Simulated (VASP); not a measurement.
# LaSi2Ru2 (I4/mmm) in VASP: single point with r2SCAN

Aim: the single point of LaSi2Ru2 with r2SCAN.

All numbers are computed with VASP 6.6.1; they aren't measurements. Logs are shortened: lines on timing, memory, paths and dates and some standing lists are left out, and cuts for length are marked.

**1. The cell of the first run**

It takes space group I4/mmm (No. 139, tetragonal). The conventional cell has a = 4.138 Å, b = 4.138 Å, c = 10.381 Å, α = 90.00°, β = 90.00°, γ = 90.00°. La (site symmetry 4/mmm) has 10 Si at 3.18 to 3.94 Å and 8 Ru at 3.32 Å and 4 La at 4.14 Å within 4.2 Å. Si (site symmetry 4mm) has 4 Ru at 2.47 Å and 1 Si at 2.49 Å and 4 La at 3.18 Å within 3.3 Å. Within 3.4 Å of Ru (site symmetry -4m2) lie 4 Si at 2.47 Å and 4 Ru at 2.93 Å and 4 La at 3.32 Å.

**2. Single point, r2SCAN**

File POSCAR:

```
LaSi2Ru2
1.0
    0.0000000000      4.1379510000      0.0000000000
    4.1379510000      0.0000000000      0.0000000000
    2.0689750000      2.0689750000     -5.1904610000
La Si Ru
1 2 2
Direct
    0.0000000000      0.0000000000      0.0000000000
    0.3800000000      0.3800000000      0.2400000000
    0.6200000000      0.6200000000      0.7600000000
    0.7500000000      0.2500000000      0.5000000000
    0.2500000000      0.7500000000      0.5000000000
```

File INCAR.step1:

```
ALGO     = Normal         # electronic algorithm
EDIFF    = 1E-4           # SCF threshold, eV
ENCUT    = 520            # plane-wave cutoff, eV
GGA      = PE             # functional
ISMEAR   = -1             # smearing method
LASPH    = True           # aspherical terms in the spheres
LCHARG   = False          # write CHGCAR
LREAL    = False          # projectors in reciprocal space
LWAVE    = True           # write WAVECAR
NBANDS   = 32             # bands
NELM     = 100            # most SCF steps
PREC     = Accurate       # precision mode
SIGMA    = 0.1            # smearing width, eV
```

File INCAR.step2:

```
ALGO     = Normal         # electronic algorithm
EDIFF    = 1E-7           # SCF threshold, eV
ENCUT    = 520            # plane-wave cutoff, eV
ISIF     = 2              # what is computed and relaxed
ISMEAR   = -1             # smearing method
ISTART   = 1            
LASPH    = True           # aspherical terms in the spheres
LCHARG   = False          # write CHGCAR
LMIXTAU  = True         
LREAL    = False          # projectors in reciprocal space
LWAVE    = False          # write WAVECAR
METAGGA  = R2SCAN         # meta-GGA
NBANDS   = 32             # bands
NELM     = 100            # most SCF steps
PREC     = Accurate       # precision mode
SIGMA    = 0.1            # smearing width, eV
```

File KPOINTS:

```
k-points
0
Gamma
  9 9 9
```

Potentials or basis: VASP PAW PBE potentials, release 64 (La, Si, Ru_pv).

The run is started by

```
> cat potpaw_PBE.64/La/POTCAR potpaw_PBE.64/Si/POTCAR potpaw_PBE.64/Ru_pv/POTCAR > POTCAR
> cp INCAR.step1 INCAR
> mpirun -np 1 vasp_std > vasp.out
> cp INCAR.step2 INCAR
> mpirun -np 1 vasp_std > vasp.out
```

OUTCAR:

```text
EDIFF = 1E-7
   ENCUT = 520
   ISIF = 2
   ISMEAR = -1
   ISTART = 1
   LASPH = True
   LREAL = False
   METAGGA = R2SCAN
   NELM = 100
   PREC = Accurate

 ion  position               nearest neighbor table
   1  0.000  0.000  0.000-   2 3.18   3 3.18   3 3.18   3 3.18   2 3.18   2 3.18   3 3.18   2 3.18
                             5 3.32   4 3.32   5 3.32   4 3.32   4 3.32   5 3.32   5 3.32   4 3.32
   2  0.380  0.380  0.240-   4 2.47   5 2.47   5 2.47   4 2.47   3 2.49   1 3.18   1 3.18   1 3.18
                             1 3.18
   3  0.620  0.620  0.760-   4 2.47   5 2.47   5 2.47   4 2.47   2 2.49   1 3.18   1 3.18   1 3.18
                             1 3.18
   4  0.750  0.250  0.500-   2 2.47   3 2.47   2 2.47   3 2.47   5 2.93   5 2.93   5 2.93   5 2.93
                             1 3.32   1 3.32   1 3.32   1 3.32
   5  0.250  0.750  0.500-   2 2.47   3 2.47   2 2.47   3 2.47   4 2.93   4 2.93   4 2.93   4 2.93
                             1 3.32   1 3.32   1 3.32   1 3.32

  LATTYP: Found a body centered tetragonal cell.
 ALAT       =     4.1379510000
 C/A-ratio  =     2.5087107121

  Lattice vectors:

 A1 = (  -2.0689750000,   2.0689760000,   5.1904610000)
 A2 = (   2.0689760000,  -2.0689750000,   5.1904610000)
 A3 = (   2.0689750000,   2.0689750000,  -5.1904610000)

Analysis of symmetry for initial positions (statically):
=====================================================================
 Subroutine PRICEL returns:
 Original cell was already a primitive cell.

 Routine SETGRP: Setting up the symmetry group for a
 body centered tetragonal supercell.

 Subroutine GETGRP returns: Found 16 space group operations
 (whereof 16 operations were pure point group operations)
 out of a pool of 16 trial point group operations.

The static configuration has the point symmetry D_4h.

Analysis of symmetry for dynamics (positions and initial velocities):
=====================================================================
 Subroutine PRICEL returns:
 Original cell was already a primitive cell.

 Routine SETGRP: Setting up the symmetry group for a
 body centered tetragonal supercell.

 Subroutine GETGRP returns: Found 16 space group operations
 (whereof 16 operations were pure point group operations)
 out of a pool of 16 trial point group operations.

The dynamic configuration has the point symmetry D_4h.

 Subroutine INISYM returns: Found 16 space group operations
 (whereof 16 operations are pure point group operations),
 and found     1 'primitive' translations

----------------------------------------------------------------------------------------

                                     Primitive cell

  volume of cell :      88.8744

  direct lattice vectors                    reciprocal lattice vectors
     0.000000000  4.137951000  0.000000000     0.000000000  0.241665501  0.096330534
     4.137951000  0.000000000  0.000000000     0.241665501  0.000000000  0.096330534
     2.068975000  2.068975000 -5.190461000     0.000000000  0.000000000 -0.192661114

  length of vectors
     4.137951000  4.137951000  5.958372302     0.260157233  0.260157233  0.192661114

  position of ions in fractional coordinates (direct lattice)
     0.000000000  0.000000000  0.000000000
     0.380000000  0.380000000  0.240000000
     0.620000000  0.620000000  0.760000000
     0.750000000  0.250000000  0.500000000
     0.250000000  0.750000000  0.500000000

  ion indices of the primitive-cell ions
   primitive index   ion index
                 1           1
                 2           2
                 3           3
                 4           4
                 5           5

----------------------------------------------------------------------------------------

 KPOINTS: k-points

Automatic generation of k-mesh.
 Grid dimensions read from file:
 generate k-points for:    9    9    9

 Generating k-lattice:

  Cartesian coordinates                     Fractional coordinates (reciprocal lattice)
     0.000000000  0.026851722  0.010703393     0.111111111  0.000000000  0.000000000
     0.026851722  0.000000000  0.010703393     0.000000000  0.111111111  0.000000000
     0.000000000  0.000000000 -0.021406790     0.000000000  0.000000000  0.111111111

  Length of vectors
     0.028906359  0.028906359  0.021406790

  Shift w.r.t. Gamma in fractional coordinates (k-lattice)
     0.000000000  0.000000000  0.000000000

 Subroutine IBZKPT returns following result:
 ===========================================

 Found     75 irreducible k-points:

 Following reciprocal coordinates:
            Coordinates               Weight
  0.000000  0.000000  0.000000      1.000000
  0.111111  0.000000  0.000000      8.000000
  0.222222  0.000000  0.000000      8.000000
  0.333333  0.000000  0.000000      8.000000
  0.444444  0.000000  0.000000      8.000000
  0.111111  0.111111  0.000000      8.000000
[... 16 lines left out ...]
 -0.333333  0.333333  0.000000      4.000000
  0.444444  0.444444  0.000000      8.000000
 [... further k-points ...]
   k-points           NKPTS =     75   k-points in BZ     NKDIM =     75   number of bands    NBANDS=     32
   number of dos      NEDOS =    301   number of ions     NIONS =      5
   total plane-waves  NPLWV =  49152
   dimension x,y,z NGX =    32 NGY =   32 NGZ =   48
   dimension x,y,z NGXF=    64 NGYF=   64 NGZF=   96
   ions per type =               1   2   2
   NGX,Y,Z   is equivalent  to a cutoff of  12.86, 12.86, 13.39 a.u.
   NGXF,Y,Z  is equivalent  to a cutoff of  25.71, 25.71, 26.79 a.u.
 SYSTEM =  unknown system
   PREC   = accura    normal or accurate (medium, high low for compatibility)
   ISTART =      1    job   : 0-new  1-cont  2-samecut
   ICHARG =      0    charge: 1-file 2-atom 10-const
   ISPIN  =      1    spin polarized calculation?
   LNONCOLLINEAR =      F non collinear calculations
   LSORBIT =      F    spin-orbit coupling
   LASPH  =      T    aspherical Exc in radial PAW
   ENCUT  =  520.0 eV  38.22 Ry    6.18 a.u.   7.69  7.69 11.08*2*pi/ulx,y,z
   NELM   =    100;   NELMIN=  2; NELMDL=  0     # of ELM steps
   EDIFF  = 0.1E-06   stopping-criterion for ELM
   LREAL  =      F    real-space projection
   EDIFFG = 0.1E-05   stopping-criterion for IOM
   NSW    =      0    number of steps for IOM
   IBRION =     -1    ionic relax: 0-MD 1-quasi-New 2-CG
   NFREE  =      0    steps in history (QN), initial steepest desc. (CG)
   ISIF   =      2    stress and relaxation
   ISYM   =      2    0-nonsym 1-usesym 2-fastsym
   POTIM  = 0.5000    time-step for ionic-motion
   TEBEG  =    0.0;   TEEND  =   0.0 temperature during run
   PSTRESS=    0.0 pullay stress
   NELECT =      47.0000    total number of electrons
   NUPDOWN=      -1.0000    fix difference up-down
   EMIN   =  10.00;   EMAX   =-10.00  energy-range for DOS
   EFERMI =   0.00;   METHOD = LEGACY
   ISMEAR =    -1;   SIGMA  =   0.10  broadening in eV -4-tet -1-fermi 0-gaus
   EFERMI_NEDOS =   21; number of points for ismear=-14 and -15
   IALGO  =     38    algorithm
   IMIX   =      4    mixing-type and parameters
     AMIX     =   0.40;   BMIX     =  1.00
     AMIX_MAG =   1.60;   BMIX_MAG =  1.00
  volume/ion in A,a.u.               =      17.77       119.95
  Fermi-wavevector in a.u.,A,eV,Ry     =   1.323880  2.501770 23.846358  1.752658
  Thomas-Fermi vector in A             =   2.453455
   LORBIT       =      0    0 simple, 1 ext, 2 COOP (PROOUT), +10 PAW based schemes
   METAGGA = R2SCAN    functional components
   LHFCALC =     F    Hartree Fock is set to
   AEXX    =    0.0000 exact exchange contribution
   IVDW    =     0    specifies the selected vdW correction
   LEPSILON=     F    determine dielectric tensor
   LRPA    =     F    only Hartree local field effects (RPA)
 non-spin polarized calculation
  energy-cutoff  :      520.00
  volume of cell :       88.87
 maximum number of plane-waves:      2427
   NGX = 15   NGY = 15   NGZ = 23

 number of electron      47.0000006 magnetization

 Free energy of the ion-electron system (eV)
  ---------------------------------------------------
  ext. energy  EPLUGINS =         0.00000000
  ---------------------------------------------------
  free energy    TOTEN  =      -102.34242179 eV

  energy without entropy =     -102.22821816  energy(sigma->0) =     -102.28531997

 E-fermi :   9.8790     XC(G=0): -12.4547

 val. band max:        9.8678948835   @ k =   0.2222   0.2222   0.1111
 cond. band min:       9.8843928740   @ k =  -0.1111  -0.1111   0.2222
 fundamental gap:      0.0164979905
 Fermi energy:         9.8789652137

 k-point     1 :       0.0000    0.0000    0.0000
  band No.  band energies     occupation
      1     -33.7025      2.00000
      2     -33.7025      2.00000
      3     -33.5571      2.00000
      4     -33.4971      2.00000
      5     -33.4626      2.00000
      6     -33.4626      2.00000
[... 24 lines left out ...]
     31      13.1519      0.00000
     32      13.2832      0.00000

 k-point     2 :       0.1111    0.0000    0.0000
  band No.  band energies     occupation
      1     -33.6960      2.00000
      2     -33.6953      2.00000
      3     -33.5553      2.00000
      4     -33.4989      2.00000
      5     -33.4706      2.00000
      6     -33.4699      2.00000
[... 24 lines left out ...]
     31      13.1707      0.00000
     32      13.2409      0.00000

 k-point     3 :       0.2222    0.0000    0.0000
  band No.  band energies     occupation
      1     -33.6772      2.00000
      2     -33.6747      2.00000
      3     -33.5499      2.00000
      4     -33.5041      2.00000
      5     -33.4934      2.00000
      6     -33.4910      2.00000
[... 24 lines left out ...]
     31      13.1637      0.00000
     32      13.2119      0.00000

 k-point     4 :       0.3333    0.0000    0.0000
  band No.  band energies     occupation
      1     -33.6476      2.00000
      2     -33.6431      2.00000
      3     -33.5418      2.00000
      4     -33.5279      2.00000
      5     -33.5232      2.00000
      6     -33.5116      2.00000
[... 24 lines left out ...]
     31      13.1658      0.00000
     32      13.1804      0.00000

 k-point     5 :       0.4444    0.0000    0.0000
  band No.  band energies     occupation
      1     -33.6100      2.00000
      2     -33.6041      2.00000
      3     -33.5684      2.00000
      4     -33.5625      2.00000
      5     -33.5318      2.00000
      6     -33.5214      2.00000
[... 584 lines left out ...]
     31      12.9920      0.00000
     32      13.0408      0.00000

 k-point    22 :      -0.4444    0.3333    0.0000
  band No.  band energies     occupation
      1     -33.7251      2.00000
      2     -33.7047      2.00000
      3     -33.5286      2.00000
      4     -33.5237      2.00000
      5     -33.4703      2.00000
      6     -33.4491      2.00000
[... 24 lines left out ...]
     31      13.0198      0.00000
     32      13.0504      0.00000

 k-point    23 :      -0.3333    0.3333    0.0000
  band No.  band energies     occupation
      1     -33.7285      2.00000
      2     -33.6696      2.00000
      3     -33.5336      2.00000
      4     -33.5189      2.00000
      5     -33.5050      2.00000
      6     -33.4442      2.00000
[... 24 lines left out ...]
     31      13.0681      0.00000
     32      13.1113      0.00000

 k-point    24 :       0.4444    0.4444    0.0000
  band No.  band energies     occupation
      1     -33.7363      2.00000
      2     -33.7291      2.00000
      3     -33.5270      2.00000
      4     -33.5250      2.00000
      5     -33.4462      2.00000
      6     -33.4388      2.00000
[... 24 lines left out ...]
     31      13.0010      0.00000
     32      13.0173      0.00000

 [... further k-points ...]

------------------------ aborting loop because EDIFF is reached ----------------------------------------

  FORCE on cell =-STRESS in cart. coord.  units (eV):
  Direction    XX          YY          ZZ          XY          YZ          ZX
  --------------------------------------------------------------------------------------
  -------------------------------------------------------------------------------------
  Total       -0.6382991     -0.6382991     -4.6913445     -0.0000000     -0.0000005     -0.0000005
  in kB      -11.5068953    -11.5068953    -84.5729137     -0.0000000     -0.0000081     -0.0000081
  external PRESSURE =     -35.8622348 kB  Pullay stress =       0.0000000 kB

 VOLUME and BASIS-vectors are now :
 -----------------------------------------------------------------------------
  energy-cutoff  :      520.00
  volume of cell :       88.87
      direct lattice vectors                 reciprocal lattice vectors
     0.000000000  4.137951000  0.000000000     0.000000000  0.241665501  0.096330534
     4.137951000  0.000000000  0.000000000     0.241665501  0.000000000  0.096330534
     2.068975000  2.068975000 -5.190461000     0.000000000  0.000000000 -0.192661114

 POSITION                                       TOTAL-FORCE (eV/Angst)
 -----------------------------------------------------------------------------------
      0.00000      0.00000      0.00000        -0.000000      0.000000      0.000000
      2.06898      2.06898     -1.24571        -0.000000     -0.000000     -2.246017
      4.13795      4.13795     -3.94475         0.000000      0.000000      2.246017
      2.06898      4.13795     -2.59523         0.000000     -0.000000      0.000000
      4.13795      2.06898     -2.59523         0.000000      0.000000      0.000000
 -----------------------------------------------------------------------------------
    total drift:                               -0.000000     -0.000000     -0.000000

  FREE ENERGIE OF THE ION-ELECTRON SYSTEM (eV)
  ---------------------------------------------------
  free  energy   TOTEN  =      -102.3424217860 eV

  energy  without entropy=     -102.2282181638  energy(sigma->0) =     -102.28531997
```

It took 6.9 min on 1 thread of Intel Xeon 6975P-C (Granite Rapids), shared host; peak memory 0.39 GiB.

What came out:

```
Free energy            : -102.3424 eV
Pressure               : -3.6 GPa
Largest force          : 2.246 eV/Å
Band gap on the k mesh : zero (an odd number of electrons rules out a gap without spin polarisation)
```

Forces on the atoms (eV/Å):
```
La   0.000  0.000  0.000
Si   0.000  0.000 -2.246
Si   0.000  0.000  2.246
Ru   0.000  0.000  0.000
Ru   0.000  0.000  0.000
```

Stress tensor (GPa, compression positive):
```
-1.15  0.00  0.00
 0.00 -1.15  0.00
 0.00  0.00 -8.46
```

Caveat: the stress differs along the axes, from -8 to -1 GPa; the PAW data sets were made with another functional, which shifts forces and pressure a little; spin-orbit coupling is left out, which moves the levels of the heavy elements.
